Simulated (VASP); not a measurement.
Given:

```yaml
crystal:
  lattice:
    - [0.00000, 2.82865, 2.82865]
    - [2.82865, 0.00000, 2.82865]
    - [2.82865, 2.82865, 0.00000]
  atoms:
    - { symbol: Zn, position: [0.00000, 0.00000, 0.00000] }
    - { symbol: Se, position: [0.25000, 0.25000, 0.25000] }
```

Method: r2SCAN meta-GGA, VASP's PBE PAW potentials (set 64) (plane waves; VASP). Settings: 480 eV cut-off, 10×10×10 Γ-centred mesh, Gaussian smearing of 0.050 eV, potentials Zn Se.

Each row applies one change to this cell, which was relaxed at other settings and keeps the small stress of the first row; at a fixed cut-off the stress holds a Pulay part, so it need not integrate to ΔE exactly. Stress is in GPa, positive when the cell is compressed; gaps are those on the k-mesh, and 0.00 means metallic.

```csv
change,ΔE (meV/atom),σxx,σyy,σzz,"largest shear component, with its sign (GPa)",gap (eV)
none,0.0,0.34,0.34,0.34,0.00,1.89
isotropic strain of +0.5 %,0.4,-0.63,-0.63,-0.63,0.00,1.83
isotropic strain of -0.5 %,2.0,1.35,1.35,1.35,0.00,1.96
isotropic strain of +1.0 %,?,?,?,?,?,?
isotropic strain of -1.0 %,5.9,2.47,2.47,2.47,0.00,2.02
isotropic strain of +1.5 %,7.0,-2.38,-2.38,-2.38,0.00,1.70
isotropic strain of -1.5 %,12.2,3.68,3.68,3.68,0.00,2.09
isotropic strain of +2.0 %,13.2,-3.16,-3.16,-3.16,0.00,1.64
isotropic strain of -2.0 %,21.1,4.99,4.99,4.99,0.00,2.16
isotropic strain of +2.5 %,21.0,-3.87,-3.87,-3.87,0.00,1.58
isotropic strain of -2.5 %,32.5,6.39,6.39,6.39,0.00,2.23
isotropic strain of +3.0 %,30.4,-4.53,-4.53,-4.53,0.00,1.52
isotropic strain of -3.0 %,?,?,?,?,?,?
```

Q: Fill in the missing entries.

A: 
- isotropic strain of -3.0 %, ΔE (meV/atom): 46.8
- isotropic strain of -3.0 %, σxx: 7.87
- isotropic strain of -3.0 %, σyy: 7.87
- isotropic strain of -3.0 %, σzz: 7.87
- isotropic strain of -3.0 %, largest shear component, with its sign (GPa): 0.00
- isotropic strain of -3.0 %, gap (eV): 2.30
- isotropic strain of +1.0 %, ΔE (meV/atom): 2.7
- isotropic strain of +1.0 %, σxx: -1.54
- isotropic strain of +1.0 %, σyy: -1.54
- isotropic strain of +1.0 %, σzz: -1.54
- isotropic strain of +1.0 %, largest shear component, with its sign (GPa): 0.00
- isotropic strain of +1.0 %, gap (eV): 1.76

Failed runs are left out, and for metals the shear rows, which the mesh's noise covers.

The compound is ZnSe in the zinc blende structure.
